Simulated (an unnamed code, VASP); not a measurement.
# Cross-check of C (C strained to the junction's net) between VASP and the unnamed code, part 2 of 2

Aim: how closely do two programs agree when they are given the same cell, functional and k mesh? Of the first pair: The structure shown is the start of the unnamed-code relaxation below; VASP solves that cell, so the two are compared at the walk's first step.

VASP 6.6.1 and the unnamed code.

So far: Starting point; the unnamed code: relaxation, PBE; VASP: single point, PBE, start cell, pair 1.

## 3. VASP: single point, PBE, start cell, pair 1 (continued)

Level of this step: PBE; plane waves and PAW (C) (VASP).

Numbers of over 12 decimals in the logs are rounded to 6 here.

From OUTCAR (step 3):

```text
ion  position               nearest neighbor table
   1  0.000  0.000  0.000-   2 1.53   6 1.56   6 1.56   6 1.56
   2  0.000  0.000  0.250-   1 1.53   3 1.56   3 1.56   3 1.56
   3  0.333  0.667  0.333-   4 1.53   2 1.56   2 1.56   2 1.56
   4  0.333  0.667  0.583-   3 1.53   5 1.56   5 1.56   5 1.56
   5  0.667  0.333  0.667-   6 1.53   4 1.56   4 1.56   4 1.56
   6  0.667  0.333  0.917-   5 1.53   1 1.56   1 1.56   1 1.56

  LATTYP: Found a hexagonal cell.
 ALAT       =     2.5600000000
 C/A-ratio  =     2.3915355469

 Subroutine GETGRP returns: Found 12 space group operations
 (whereof  6 operations were pure point group operations)

The static configuration has the point symmetry C_3v.
 The point group associated with its full space group is D_3d.

 Found    165 irreducible k-points:

   k-points           NKPTS =    165   k-points in BZ     NKDIM =    165   number of bands    NBANDS=     18

   dimension x,y,z NGX =    20 NGY =   20 NGZ =   48
   dimension x,y,z NGXF=    40 NGYF=   40 NGZF=   96

   ENCUT  =  520.0 eV  38.22 Ry    6.18 a.u.   4.76  4.76 11.38*2*pi/ulx,y,z

   NELECT =      24.0000    total number of electrons

 k-points in reciprocal lattice and weights: Automatic mesh
   0.00000000  0.00000000  0.00000000       0.001
   0.05555556 -0.00000000  0.00000000       0.004
   0.11111111 -0.00000000  0.00000000       0.004
   0.16666667 -0.00000000  0.00000000       0.004
   0.22222222 -0.00000000  0.00000000       0.004
   0.27777778  0.00000000  0.00000000       0.004
   0.33333333  0.00000000  0.00000000       0.004
   0.38888889 -0.00000000  0.00000000       0.004
   0.44444444 -0.00000000  0.00000000       0.004
[...]
-0.27777778 -0.38888889  0.40000000       0.007
   0.33333333  0.33333333  0.40000000       0.002

 average (electrostatic) potential at core
       1 -45.6836       2 -45.6836       3 -45.6836       4 -45.6836       5 -45.6836
       6 -45.6836

 E-fermi :  11.4710

 k-point     1 :       0.0000    0.0000    0.0000
  band No.  band energies     occupation
    ...
      8       6.9700      2.00000
      9       6.9700      2.00000
     10       9.4159      2.00000
     11       9.4349      2.00000
     12       9.4349      2.00000
     13      14.7258      0.00000
     14      14.7258      0.00000
     15      15.3964      0.00000
     16      17.2969      0.00000
     17      17.3298      0.00000
    ...

 k-point     2 :       0.0556   -0.0000    0.0000
  band No.  band energies     occupation
    ...
      8       6.9743      2.00000
      9       7.1925      2.00000
     10       8.9455      2.00000
     11       9.2149      2.00000
     12       9.3208      2.00000
     13      14.9468      0.00000
     14      14.9992      0.00000
     15      15.6030      0.00000
     16      16.9877      0.00000
     17      17.4032      0.00000
    ...

 k-point     3 :       0.1111   -0.0000    0.0000
  band No.  band energies     occupation
    ...
      8       6.3823      2.00000
      9       7.1646      2.00000
     10       7.7729      2.00000
     11       8.6755      2.00000
     12       9.0424      2.00000
     13      15.2728      0.00000
     14      15.6871      0.00000
     15      16.2633      0.00000
     16      16.3469      0.00000
     17      17.6040      0.00000
    ...

  Total       -3.2288620     -3.2288619      2.4753919      0.0000000     -0.0000000     -0.0000000
  in kB     -148.8787490   -148.8787445    114.1371947      0.0000000     -0.0000000     -0.0000000
  external PRESSURE =     -61.2067663 kB  Pullay stress =       0.0000000 kB

  energy-cutoff  :      520.00
  volume of cell :       34.75
      direct lattice vectors                 reciprocal lattice vectors
     2.560000000  0.000000000  0.000000000     0.390625000  0.225527452  0.000000000
    -1.280000000  2.217025000  0.000000000     0.000000000  0.451054905  0.000000000
     0.000000000  0.000000000  6.122331000     0.000000000  0.000000000  0.163336481

 POSITION                                       TOTAL-FORCE (eV/Angst)
 -----------------------------------------------------------------------------------
      0.00000      0.00000      0.00000        -0.000000     -0.000000     -0.091569
      0.00000      0.00000      1.53058         0.000000      0.000000      0.091569
      0.00000      1.47802      2.04078        -0.000000      0.000000     -0.091569
      0.00000      1.47802      3.57136         0.000000      0.000000      0.091569
      1.28000      0.73901      4.08155        -0.000000      0.000000     -0.091569
      1.28000      0.73901      5.61214         0.000000      0.000000      0.091569
 -----------------------------------------------------------------------------------
    total drift:                                0.000000      0.000000     -0.000000

  FREE ENERGIE OF THE ION-ELECTRON SYSTEM (eV)
  ---------------------------------------------------
  free  energy   TOTEN  =       -54.5023033425 eV

  energy  without entropy=      -54.5023033424  energy(sigma->0) =      -54.50230334

 total charge
# of ion       s       p       d       tot
------------------------------------------
    1        0.826   1.726   0.000   2.552
    2        0.826   1.726   0.000   2.552
    3        0.826   1.726   0.000   2.552
    4        0.826   1.726   0.000   2.552
    5        0.826   1.726   0.000   2.552
    6        0.826   1.726   0.000   2.552
--------------------------------------------------
tot          4.957  10.358   0.000  15.315

[... 3 further parts left out ...]
```

The run ends at a pressure of -6.12 GPa, with forces up to 0.092 eV/Å.

## 4. Side by side

Known differences besides the potentials themselves: the cutoff is 420 eV in the unnamed code and 520 eV in VASP. Total energies have different zeros and are not compared.

Forces (eV/Å; atoms numbered as in POSCAR):

| atom | unnamed code x, y, z | VASP x, y, z |
| --- | --- | --- |
| C1 | 0.000, 0.000, -0.084 | 0.000, 0.000, -0.092 |
| C2 | 0.000, 0.000, 0.084 | 0.000, 0.000, 0.092 |
| C3 | 0.000, 0.000, -0.084 | 0.000, 0.000, -0.092 |
| C4 | 0.000, 0.000, 0.084 | 0.000, 0.000, 0.092 |
| C5 | 0.000, 0.000, -0.084 | 0.000, 0.000, -0.092 |
| C6 | 0.000, 0.000, 0.084 | 0.000, 0.000, 0.092 |

The forces differ by 4.5 meV/Å r.m.s., which is 8.5 % of the r.m.s. force of 0.053 eV/Å (both taken over all components).

## 5. The unnamed code: relaxation, PBE

This run makes the geometry at which the two programs are then compared. The cell compared in this pair holds 35.06 Å³, against 34.75 Å³ for the pair before.

The structure compared here is the end of the unnamed-code relaxation.

This is the run of step 2 again, met here at its other cell.

## 6. VASP: single point, PBE, cell relaxed in part, pair 2

The same cell, functional, mesh and smearing now go to VASP, with its own data sets.

The input, INCAR:

```
SYSTEM = C
PREC = Accurate
ENCUT = 600
EDIFF = 1E-06
NELM = 120
ISMEAR = -1
SIGMA = 0.1
LREAL = .FALSE.
ALGO = Normal
GGA = PE
NBANDS = 18
LORBIT = 11
LWAVE = .FALSE.
LCHARG = .FALSE.
ISIF = 2
LASPH = .TRUE.
GGA_COMPAT = .FALSE.
EFERMI = MIDGAP
KPAR = 2
```

The input, POSCAR:

```
C
1.0
    2.5600000000      0.0000000000      0.0000000000
   -1.2800000000      2.2170250337      0.0000000000
    0.0000000000      0.0000000000      6.1776398674
C
6
Direct
    0.0000000000      0.0000000000      0.9999197534
    0.0000000000      0.0000000000      0.2500802466
    0.3333333333      0.6666666667      0.3332530868
    0.3333333333      0.6666666667      0.5834135799
    0.6666666667      0.3333333333      0.6665864201
    0.6666666667      0.3333333333      0.9167469132
```

The input, KPOINTS:

```
Automatic mesh
0
Gamma
18 18 5
0 0 0
```

Potentials, in the order of the species: C (PBE family, release 64).

On the command line:

```bash
$ mpirun -np 2 vasp_std
```

Output:

```text
[... set-up lines as in an earlier step ...]
 entering main loop
       N       E                     dE             d eps       ncg     rms          rms(c)
DAV:   1     0.606861558163E+02    0.60686E+02   -0.14639E+04  5940   0.147E+03
DAV:   2    -0.527048393820E+02   -0.11339E+03   -0.10947E+03  7492   0.242E+02
DAV:   3    -0.562504255675E+02   -0.35456E+01   -0.35328E+01  8374   0.423E+01
DAV:   4    -0.562736623891E+02   -0.23237E-01   -0.23211E-01  8348   0.354E+00
[...]
DAV:   9    -0.545273849734E+02   -0.11261E-03   -0.29011E-04  8228   0.129E-01    0.283E-02
DAV:  10    -0.545274427173E+02   -0.57744E-04   -0.55436E-05  7618   0.655E-02    0.623E-03
DAV:  11    -0.545274422435E+02    0.47376E-06   -0.37986E-07  7360   0.502E-03
   1 F= -.54527442E+02 E0= -.54527442E+02  d E =-.111646E-09
```

Parts of OUTCAR (step 6):

```text
  Total       -3.4740294     -3.4740294     -0.0005047      0.0000000      0.0000000      0.0000000
  in kB     -158.7489720   -158.7489720     -0.0230646      0.0000000      0.0000000      0.0000000
  external PRESSURE =    -105.8403362 kB  Pullay stress =       0.0000000 kB

 POSITION                                       TOTAL-FORCE (eV/Angst)
 -----------------------------------------------------------------------------------
      0.00000      0.00000      6.17714         0.000000     -0.000000     -0.004381
      0.00000      0.00000      1.54491         0.000000      0.000000      0.004381
     -0.00000      1.47802      2.05872         0.000000     -0.000000     -0.004381
     -0.00000      1.47802      3.60412        -0.000000      0.000000      0.004381
      1.28000      0.73901      4.11793         0.000000      0.000000     -0.004381
      1.28000      0.73901      5.66333        -0.000000      0.000000      0.004381
 -----------------------------------------------------------------------------------
    total drift:                               -0.000000      0.000000     -0.000000

  FREE ENERGIE OF THE ION-ELECTRON SYSTEM (eV)
  ---------------------------------------------------
  free  energy   TOTEN  =       -54.5274422435 eV

  energy  without entropy=      -54.5274422434  energy(sigma->0) =      -54.52744224

[... 1 part as in an earlier step ...]

[... 2 further parts left out ...]
[key lines of the parts left out:]
E-fermi :  11.3467
```

The run ends at a pressure of -10.58 GPa, with forces up to 0.0044 eV/Å.

## 7. Differences

What differs besides the data sets and the points named for the pairs above, as far as they apply: the cutoff is 420 eV in the unnamed code and 600 eV in VASP; the unnamed code's pressure holds a Pulay correction, VASP's none. Total energies have different zeros and are not compared.

Both answers:

| quantity | unnamed code | VASP | difference |
| --- | --- | --- | --- |
| pressure (GPa) | -10.52 | -10.58 | +0.06 |
| gap on the k mesh (eV) | 4.077 | 4.069 | +0.009 |

The largest component of a force difference here is 4 meV/Å. A gap on the mesh is an upper bound, since the band edges may lie between its points.

## 8. Results

```
r.m.s. force difference (single point, PBE, start cell, pair 1)                   : 4.5 meV/Å
difference in gap on the k mesh (single point, PBE, cell relaxed in part, pair 2) : 0.0086 eV
```

**Reading.** The r.m.s. force difference is 4.5 meV/Å (single point, PBE, start cell, pair 1), within the 12 meV/Å picked in this series as the mark of a large difference. How closely two codes agree says nothing of how well the functional describes the real material.

[Lines on the potential files, build, host, timing and source positions are cut from VASP's logs without a mark.]

[Logs are printed without paths, hosts, clocks, repeated set-up lines and the standing remarks that a program may print on its own settings, such as how far it seeks lower states.]

[Hosts, paths, dates, database ids (printed as entryN), source tags and the programs' standing remarks are cut or masked in the printed files.]

[VASP runs that did not converge can be left out without a line of their own.]
